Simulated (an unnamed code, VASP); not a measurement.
**ZnSe in two plane-wave programs**

Aim: how closely do two programs agree when they are given the same cell, functional and k mesh? The cell is generated by rule, not measured, and may not be a known phase. The structure shown is the end of the unnamed-code relaxation below.

Program: the unnamed code. Level of theory: plane waves, with VASP 6.6.1 beside it; r2SCAN. Results are calculated unless marked as measured.

## 1. Set-up

Symmetry: I-4m2, No. 119, tetragonal system. Conventional cell: a = 4.059 Å, b = 4.059 Å, c = 5.575 Å, α = 90.00°, β = 90.00°, γ = 90.00°. Nearest to Zn lie 4 Se at 2.46 Å. Nearest to Se lie 4 Zn at 2.46 Å. Farther neighbours and most contacts between anions are not listed.

## 2. The unnamed code: relaxation, r2SCAN

The unnamed code runs on its default PAW (the set named soft_2) files.

This run makes the geometry at which the two programs are then compared.

input.yaml

```yaml
crystal:
  lattice:
    - [4.059, 0.0, 0.0]
    - [0.0, 4.059, 0.0]
    - [0.0, 0.0, 5.7397950052]
  atoms:
    - { symbol: Zn, position: [0.0, 0.0, 0.0] }
    - { symbol: Se, position: [0.5, 0.0, 0.25] }
    - { symbol: Zn, position: [0.5, 0.5, 0.5] }
    - { symbol: Se, position: [0.0, 0.5, 0.75] }
kpoints:
  mp_grid: { grid: [6, 6, 4] }
scf:
  occupations: { method: fixed }
  max_iter: 120
hamiltonian:
  xc: r2scan
output: {}
relax:
  f_tol: 0.01
  max_steps: 40
  cell: { fix: [a, b, angles] }
```

Started as:

```bash
$ dft run input.yaml --threads 4 --pin off --max-ram 10240MiB --backend cpu --events-out ev --progress --plain --runs-dir out
```

Numbers of over 12 decimals in the logs are rounded to 6 here.

The program printed:

```text
Engine: dft, aarch64-unknown-linux-gnu
Pseudopotentials: kind: paw
Pseudopotential: Zn, paw, valence charge 12, recommended cutoff 500 eV (meta_gga), Zn.paw
Pseudopotential: Se, paw, valence charge 16, recommended cutoff 500 eV (meta_gga), Se.paw
Functional definition: r2SCAN
  parameter k0 = 0.174
  parameter k1 = 0.065
  parameter a1 = 4.9479
  exchange = r2scan_x(k0 = k0, k1 = k1, a1 = a1)
  correlation = r2scan_c
Crystal: 4 atoms, lattice volume = 94.566 Å³
Basis set: ecut = 500 eV, 2429 PW (Γ), exchange–correlation on 120×120×180 points (64 copies of the dense FFT grid, shifted against one another)
Bands: 34, of which v1, the nominal top of the filled ones, is band 28 counted from 1 (27 counted from 0)
Symmetry: 16 space group operations
Space group: I-4m2 (ITA 119), of the structure as read, at distance tolerance 4.6e-5 Å
k-points: 30 of 144 (time reversal used)
Non-local potential: Zn, projectors of the file, l = 0: 2, l = 1: 2, l = 2: 3, l = 3: 1
Non-local potential: Se, projectors of the file, l = 0: 2, l = 1: 2, l = 2: 3, l = 3: 1
PAW form: soft (Blöchl's): semilocal exchange-correlation on the pseudo side does not see the compensation charge
PAW frozen core: Zn, regenerated for the run's functional (the file was generated under x = pbe(κ = 0.804, μ = 0.219515), c = pbe(β = 0.066725))
PAW frozen core: Se, regenerated for the run's functional (the file was generated under x = pbe(κ = 0.804, μ = 0.219515), c = pbe(β = 0.066725))
PAW one-centre angular grid: Zn, 590 points (default); XC on 261 of its mesh's 2673 points in the sphere
PAW one-centre angular grid: Se, 590 points (default); XC on 160 Gauss nodes
Initial density: superposition of atomic densities (neutral atoms: chi_scale 0, normalization atom), corrected by the library's trained network
Initial wavefunctions: pseudopotential atomic-orbital guess
Functional: x = r2scan, c = r2scan; τ floored in thin density (d = 2e-4 eV/Å³)
SCF iter   1: F=—  HF=-17610.977536 eV  |F-HF|=—  |Δ(HF+E_count)|=         —  Δρ=1.39e-2  dr2=8.40e-2  dr2_τ=1.00e-2  ethr=1.77e-3  ⟨swp⟩=4.9  Hψ=3783  notcnv=0  defer=106
preconditioner: auto → Resta (q_TF=auto, 2.500 Å⁻¹)  ε∞=4.8  [insulator: Δε(μ)=1.698 eV  Ē_g=11.764 eV  n_scr=28 (ndim 8)  ℏωp=22.9 eV  f_vac=0.129  ε∞_Penn≈4.8]
SCF iter   2: F=—  HF=-17610.969740 eV  |F-HF|=—  |Δ(HF+E_count)|=   7.80e-3  Δρ=1.97e-3  dr2=3.87e-3  dr2_τ=3.81e-4  ethr=1.50e-4  ⟨swp⟩=2.2  Hψ=1814  notcnv=0  defer=116
SCF iter   3: F=—  HF=-17610.967587 eV  |F-HF|=—  |Δ(HF+E_count)|=   2.15e-3  Δρ=2.97e-3  dr2=4.26e-3  dr2_τ=1.71e-5  ethr=6.90e-6  ⟨swp⟩=2.2  Hψ=1510  notcnv=0  defer=90
automatic band count: iteration 3 solves 33 bands in place of 34: the levels show a gap, and the empty bands left out lie too high to hold charge; the band table lists the bands solved (type scf.n_extra_bands for more)
SCF iter   4: F=—  HF=-17610.967342 eV  |F-HF|=—  |Δ(HF+E_count)|=   2.45e-4  Δρ=1.03e-3  dr2=6.48e-4  dr2_τ=5.35e-6  ethr=6.90e-6  ⟨swp⟩=3.0  Hψ=1715  notcnv=0  defer=90
SCF iter   5: F=—  HF=-17610.967251 eV  |F-HF|=—  |Δ(HF+E_count)|=   9.12e-5  Δρ=2.11e-4  dr2=4.44e-5  dr2_τ=7.99e-7  ethr=1.16e-6  ⟨swp⟩=2.0  Hψ=1802  notcnv=0  defer=90
SCF iter   6: F=—  HF=-17610.967273 eV  |F-HF|=—  |Δ(HF+E_count)|=   2.16e-5  Δρ=9.38e-5  dr2=7.39e-6  dr2_τ=4.89e-8  ethr=7.93e-8  ⟨swp⟩=2.1  Hψ=1184  notcnv=0  defer=28
SCF iter   7: F=—  HF=-17610.967274 eV  |F-HF|=—  |Δ(HF+E_count)|=   1.14e-6  Δρ=1.07e-5  dr2=1.50e-7  dr2_τ=5.13e-9  ethr=1.32e-8  ⟨swp⟩=2.0  Hψ=1501  notcnv=0  defer=28
SCF iter   8: F=-17610.967274 eV  HF=-17610.967274 eV  |F-HF|=9.79e-9  |Δ(HF+E_count)|=   6.55e-8  Δρ=5.51e-6  dr2=2.78e-8  dr2_τ=2.11e-10  ethr=1.79e-10  ⟨swp⟩=4.0  Hψ=3565  notcnv=0
SCF 1 converged in 8 iterations: F = -17610.967274 eV  dr2 = 2.78e-8
  greatest PAW one-centre occupation: 1.000 electrons in one spin orbital (limit 2), on the Se atom at site 3 (counted from 0), in its partial waves of l = 2
relax step   1: F+E_penalty+E_count = -17610.96727396 eV  Δ(F+E_penalty+E_count) = +0.000e0 eV  max|allowed force component| = 1.097e-16 eV/Å  Δτ_max = 0.0000 Å  P = -2.350 GPa  Ω = 94.566 Å³  fix = [a, b, alpha, beta, gamma]  reactions: a -2.340, b -2.340 GPa  (8 SCF iters, dr2 threshold 1.00e-7 eV, accepted)
[...]
relax step   2: F+E_penalty+E_count = -17610.98683888 eV  Δ(F+E_penalty+E_count) = -1.956e-2 eV  max|allowed force component| = 1.637e-16 eV/Å  Δτ_max = 0.0000 Å  P = -1.042 GPa  Ω = 92.434 Å³  energy of the carried Pulay correction = +3.162e-4 eV  fix = [a, b, alpha, beta, gamma]  reactions: a -1.308, b -1.308 GPa  (7 SCF iters, dr2 threshold 4.00e-7 eV, accepted)
[...]
relax step   3: F+E_penalty+E_count = -17610.98782732 eV  Δ(F+E_penalty+E_count) = -9.884e-4 eV  max|allowed force component| = 1.093e-16 eV/Å  Δτ_max = 0.0000 Å  P = -0.657 GPa  Ω = 91.849 Å³  energy of the carried Pulay correction = +4.041e-4 eV  fix = [a, b, alpha, beta, gamma]  reactions: a -0.995, b -0.995 GPa  (5 SCF iters, dr2 threshold 4.00e-7 eV, accepted)
[...]
relax step   4: F+E_penalty+E_count = -17610.98750118 eV  Δ(F+E_penalty+E_count) = +3.261e-4 eV  max|allowed force component| = 1.128e-16 eV/Å  Δτ_max = 0.0000 Å  P = -0.663 GPa  Ω = 91.849 Å³  fix = [a, b, alpha, beta, gamma]  reactions: a -0.998, b -0.998 GPa  stress off target by 8.11e-3 GPa on what of the cell is left free  SCF on the basis re-selected at this cell (its energy is not comparable with the rows above)  (7 SCF iters)
basis re-selected at this cell: Δ(F+E_penalty+E_count) = +3.261e-4 eV, ΔP = -0.005 GPa vs the last step (what re-selecting the basis moved, of the pressure what is left beyond the Pulay correction that the steps carried, after the strain that the cell walked since its last selection, with what the two solves' SCF thresholds leave and, on support functions, any second-order correction that the steps lacked; it is no m [...]
SCF converged after 7 iterations
Free energy (F): -17610.987501 eV
Harris-Foulkes:  -17610.987501 eV  (|F-HF|=3.64e-12)
Internal energy: -17610.987501 eV  (E = F + TS)
E sigma→0 (E₀):  -17610.987501 eV
Fermi energy:    6.411083 eV
--- Per-component energies (eV) ---
  E_band       = -804.854789
  E_kinetic    = 498.610767
  E_local      = -8821.498743  (includes V_loc(G=0)·N_el)
  E_nonlocal   = 46.120036
  E_hartree    = 4091.329493
  E_xc         = -444.127151
  E_vxc        = -318.101726  (∫ρ·V_xc dr)
  E_paw        = -7551.261454  (= ΣΔE_a)
  E_vpaw       = -408.778410  (= ΣTr[D̂ρ^β])
  E_aug_tail   = -0.000507  (compensation charges beyond the density's cutoff)
  E_vtau       = 16.134810  (kinetic-family band-sum trace: ∫τ·v_τ [+ j·A + Jᵃ·Aᵃ] dr)
  E_ewald      = -5426.265164
  E_core_change = -3.894778  (= ΣΔE_core)
  E_smearing   = -0.000000  (= −TS)
  E_closure    = 0.000000  (closes the sum)
  Σ components = -17610.987501   (vs F -17610.987501, Δ=0.00e0)
--- Forces (eV/Å), atoms counted from 1 ---
  atom   1  Zn     0.00000000    -0.00000000     0.00000000
  atom   2  Se    -0.00000000     0.00000000    -0.00000000
  atom   3  Zn     0.00000000    -0.00000000     0.00000000
  atom   4  Se    -0.00000000     0.00000000    -0.00000000
  max |Σ_I F_I| component: 2.71e-16 eV/Å
--- Stress (GPa, compression-positive) ---
       -0.997815       0.000000       0.000000
        0.000000      -0.997815       0.000000
        0.000000       0.000000       0.008110
  P = ⅓ Tr σ = -0.6625 GPa (-6.625 kbar)
--- Relaxed structure (3 steps of the walk, 3 accepted, 1 SCFs on fresh bases) ---
  F+E_penalty+E_count = -17610.98750118 eV   max|allowed force component| = 1.128e-16 eV/Å   (the final SCF, on the basis selected at the relaxed cell)
  cell:  # Å, volume = 91.8495 Å³
    - [4.059, 0, 0]
    - [0, 4.059, 0]
    - [0, 0, 5.574918]
  atoms:
    - { symbol: Zn, position: [0, 0, 0] }
    - { symbol: Se, position: [0.5, 0, 0.25] }
    - { symbol: Zn, position: [0.5, 0.5, 0.5] }
    - { symbol: Se, position: [0, 0.5, 0.75] }
```

Elapsed: 19 s, on 4 threads of Arm Neoverse V1, shared host; peak memory 0.55 GiB.

## 3. VASP: single point, r2SCAN

The same cell, functional and mesh now go to VASP, with its own data sets.

Lines of VASP's logs that name or quote its potential files are left out.

INCAR

```
SYSTEM = ZnSe
PREC = Accurate
ENCUT = 550
EDIFF = 1E-06
NELM = 120
ISMEAR = 0
SIGMA = 0.01
LREAL = .FALSE.
ALGO = Normal
METAGGA = R2SCAN
LASPH = .TRUE.
NBANDS = 24
LORBIT = 11
LWAVE = .FALSE.
LCHARG = .FALSE.
ISIF = 2
GGA_COMPAT = .FALSE.
EFERMI = MIDGAP
LMIXTAU = .TRUE.
KPAR = 2
```

POSCAR

```
ZnSe
1.0
    4.0590000000      0.0000000000      0.0000000000
    0.0000000000      4.0590000000      0.0000000000
    0.0000000000      0.0000000000      5.5749182032
Zn Se
2 2
Direct
    0.0000000000      0.0000000000      0.0000000000
    0.5000000000      0.5000000000      0.5000000000
    0.5000000000      0.0000000000      0.2500000000
    0.0000000000      0.5000000000      0.7500000000
```

KPOINTS

```
Automatic mesh
0
Gamma
6 6 4
0 0 0
```

The projector-augmented-wave data sets are Zn and Se (PBE family, release 64).

Started as:

```bash
$ mpirun -np 2 vasp_std
```

The program printed:

```text
[banner, memory and clock lines left out]
running    2 mpi-ranks, on    1 nodes
 distrk:  each k-point on    1 cores,    2 groups
 distr:  one band on    1 cores,    1 groups

 POSCAR found type information on POSCAR ZnSe
 POSCAR found :  2 types and       4 ions
|                                                                             |
|               ----> ADVICE to this user running VASP <----                  |
|                                                                             |
|     You enforced a specific xc type in the INCAR file but a different       |
|     [... a line on the potential file left out ...]
|     I HOPE YOU KNOW WHAT YOU ARE DOING!                                     |
|                                                                             |

 LDA part: xc-table for (None), standard interpolation
 POSCAR, INCAR and KPOINTS ok, starting setup
 FFT: planning ... GRIDC
 FFT: planning ... GRID_SOFT
 FFT: planning ... GRID
 WAVECAR not read
 entering main loop
       N       E                     dE             d eps       ncg     rms          rms(c)
DAV:   1     0.189886157204E+03    0.18989E+03   -0.18087E+04  1440   0.182E+03
DAV:   2    -0.351352862980E+02   -0.22502E+03   -0.21845E+03  1528   0.360E+02
DAV:   3    -0.550753620767E+02   -0.19940E+02   -0.19854E+02  1784   0.109E+02
DAV:   4    -0.553786200702E+02   -0.30326E+00   -0.30316E+00  1560   0.140E+01
DAV:   5    -0.553806224563E+02   -0.20024E-02   -0.20022E-02  1808   0.104E+00    0.699E+00
DAV:   6    -0.515487597696E+02    0.38319E+01   -0.32944E+00  1704   0.424E+01    0.640E+00
DAV:   7    -0.494391264865E+02    0.21096E+01   -0.90627E-01  1456   0.116E+01    0.310E+00
DAV:   8    -0.496761116476E+02   -0.23699E+00   -0.71051E-01  1544   0.590E+00    0.833E-01
DAV:   9    -0.498057442827E+02   -0.12963E+00   -0.14869E-01  1480   0.322E+00    0.532E-01
DAV:  10    -0.497266457828E+02    0.79098E-01   -0.60757E-02  1464   0.232E+00    0.247E-01
DAV:  11    -0.498025943024E+02   -0.75949E-01   -0.52942E-02  1456   0.201E+00    0.927E-02
DAV:  12    -0.498077892606E+02   -0.51950E-02   -0.85024E-03  1592   0.695E-01    0.673E-02
DAV:  13    -0.498067921120E+02    0.99715E-03   -0.10991E-03  1800   0.356E-01    0.485E-02
DAV:  14    -0.498085391266E+02   -0.17470E-02   -0.27907E-03  1456   0.482E-01    0.425E-02
DAV:  15    -0.498090906910E+02   -0.55156E-03   -0.20981E-04  1592   0.147E-01    0.126E-02
DAV:  16    -0.498093020399E+02   -0.21135E-03   -0.17495E-04  1488   0.108E-01    0.410E-03
DAV:  17    -0.498093073141E+02   -0.52743E-05   -0.10661E-05  1592   0.403E-02    0.444E-03
DAV:  18    -0.498093082867E+02   -0.97255E-06   -0.13534E-06  1112   0.123E-02
   1 F= -.49809308E+02 E0= -.49809308E+02  d E =0.000000E+00
```

Parts of OUTCAR (step 3):

```text
ion  position               nearest neighbor table
   1  0.000  0.000  0.000-   3 2.46   4 2.46   4 2.46   3 2.46
   2  0.500  0.500  0.500-   3 2.46   4 2.46   3 2.46   4 2.46
   3  0.500  0.000  0.250-   1 2.46   2 2.46   2 2.46   1 2.46
   4  0.000  0.500  0.750-   1 2.46   2 2.46   1 2.46   2 2.46

  LATTYP: Found a simple tetragonal cell.
 ALAT       =     4.0590000000
 C/A-ratio  =     1.3734708557

 Subroutine GETGRP returns: Found  8 space group operations
 (whereof  8 operations were pure point group operations)

The static configuration has the point symmetry D_2d.

 Found     30 irreducible k-points:

   k-points           NKPTS =     30   k-points in BZ     NKDIM =     30   number of bands    NBANDS=     24

   dimension x,y,z NGX =    32 NGY =   32 NGZ =   48
   dimension x,y,z NGXF=    64 NGYF=   64 NGZF=   96

   ENCUT  =  550.0 eV  40.42 Ry    6.36 a.u.   7.76  7.76 10.66*2*pi/ulx,y,z

   NELECT =      36.0000    total number of electrons

 k-points in reciprocal lattice and weights: Automatic mesh
   0.00000000  0.00000000  0.00000000       0.007
   0.16666667  0.00000000  0.00000000       0.028
   0.33333333  0.00000000  0.00000000       0.028
   0.50000000  0.00000000  0.00000000       0.014
   0.16666667  0.16666667  0.00000000       0.028
   0.33333333  0.16666667  0.00000000       0.056
   0.50000000  0.16666667  0.00000000       0.028
   0.33333333  0.33333333  0.00000000       0.028
   0.50000000  0.33333333  0.00000000       0.028
[...]
0.50000000  0.33333333  0.50000000       0.028
   0.50000000  0.50000000  0.50000000       0.007

 average (electrostatic) potential at core
       1 -42.7182       2 -42.7182       3 -60.4763       4 -60.4763

 E-fermi :   2.1674

 k-point     1 :       0.0000    0.0000    0.0000
  band No.  band energies     occupation
    ...
     14      -1.0799      2.00000
     15      -1.0799      2.00000
     16       1.1860      2.00000
     17       1.1860      2.00000
     18       1.2891      2.00000
     19       3.0457      0.00000
     20       4.4892      0.00000
     21       4.9035      0.00000
     22       7.5337      0.00000
     23       7.5513      0.00000
    ...

 k-point     2 :       0.1667    0.0000    0.0000
  band No.  band energies     occupation
    ...
     14      -1.6045      2.00000
     15      -0.8960      2.00000
     16      -0.0993      2.00000
     17       0.8721      2.00000
     18       1.0907      2.00000
     19       4.1468      0.00000
     20       4.8419      0.00000
     21       5.9814      0.00000
     22       7.3418      0.00000
     23       7.7364      0.00000
    ...

 k-point     3 :       0.3333    0.0000    0.0000
  band No.  band energies     occupation
    ...
     14      -1.8775      2.00000
     15      -1.7213      2.00000
     16      -0.4074      2.00000
     17      -0.1478      2.00000
     18       0.7692      2.00000
     19       5.2877      0.00000
     20       5.3538      0.00000
     21       7.5688      0.00000
     22       7.9258      0.00000
     23       8.2442      0.00000
    ...

  Total       -0.5403005     -0.5403005      0.0427271      0.0000000      0.0000000     -0.0000000
  in kB       -9.4247389     -9.4247389      0.7453106      0.0000000      0.0000000     -0.0000000
  external PRESSURE =      -6.0347224 kB  Pullay stress =       0.0000000 kB

  energy-cutoff  :      550.00
  volume of cell :       91.85
      direct lattice vectors                 reciprocal lattice vectors
     4.059000000  0.000000000  0.000000000     0.246366100  0.000000000  0.000000000
     0.000000000  4.059000000  0.000000000     0.000000000  0.246366100  0.000000000
     0.000000000  0.000000000  5.574918203     0.000000000  0.000000000  0.179374829

 POSITION                                       TOTAL-FORCE (eV/Angst)
 -----------------------------------------------------------------------------------
      0.00000      0.00000      0.00000         0.000000     -0.000000     -0.000000
      2.02950      2.02950      2.78746        -0.000000     -0.000000      0.000000
      2.02950      0.00000      1.39373         0.000000      0.000000     -0.000000
      0.00000      2.02950      4.18119         0.000000      0.000000     -0.000000
 -----------------------------------------------------------------------------------
    total drift:                                0.000000      0.000000     -0.000000

  FREE ENERGIE OF THE ION-ELECTRON SYSTEM (eV)
  ---------------------------------------------------
  free  energy   TOTEN  =       -49.8093082867 eV

  energy  without entropy=      -49.8093082867  energy(sigma->0) =      -49.80930829

 total charge
# of ion       s       p       d       tot
------------------------------------------
    1        0.508   0.436   9.803  10.747
    2        0.508   0.436   9.803  10.747
    3        1.431   2.478   0.029   3.938
    4        1.431   2.478   0.029   3.938
--------------------------------------------------
tot          3.879   5.827  19.663  29.369

[... 3 further parts left out ...]
```

The run ends at a pressure of -0.60 GPa.

## 4. Comparison

Known differences besides the potentials themselves: VASP keeps PBE cores, the unnamed code makes them for the functional; fixed occupations in the unnamed code, narrow Gaussian smearing in VASP; the data sets hold 56 valence electrons in the unnamed code (on its default PAW (the set named soft_2) files) and 36 in VASP; the cutoff is 500 eV in the unnamed code and 550 eV in VASP; the unnamed code's pressure holds a Pulay correction, VASP's none. Total energies have different zeros and are not compared.

Compared:

```tsv
quantity	unnamed code	VASP	difference
pressure (GPa)	-0.66	-0.60	-0.06
gap on the k mesh (eV)	1.753	1.757	-0.004
```

A gap on the mesh is an upper bound, since the band edges may lie between its points.

## 5. Outcome

```yaml
difference_in_gap_on_the_k_mesh_single_point_r2scan: -0.0038 eV
```

**Reading.** The difference in gap on the k mesh is -0.0038 eV (single point, r2SCAN), within the 0.08 eV picked in this series as the mark of a large difference. The data sets hold unlike numbers of valence electrons (56 in the unnamed code and 36 in VASP), so part of the differences may come from the potentials. How closely two codes agree says nothing of how well the functional describes the real material.

[Lines on the potential files, build, host, timing and source positions are cut from VASP's logs without a mark.]

[Logs are printed without paths, hosts, clocks, repeated set-up lines and the standing remarks that a program may print on its own settings, such as how far it seeks lower states.]

[Hosts, paths, dates, database ids (printed as entryN), source tags and the programs' standing remarks are cut or masked in the printed files.]

[VASP runs that did not converge can be left out without a line of their own.]
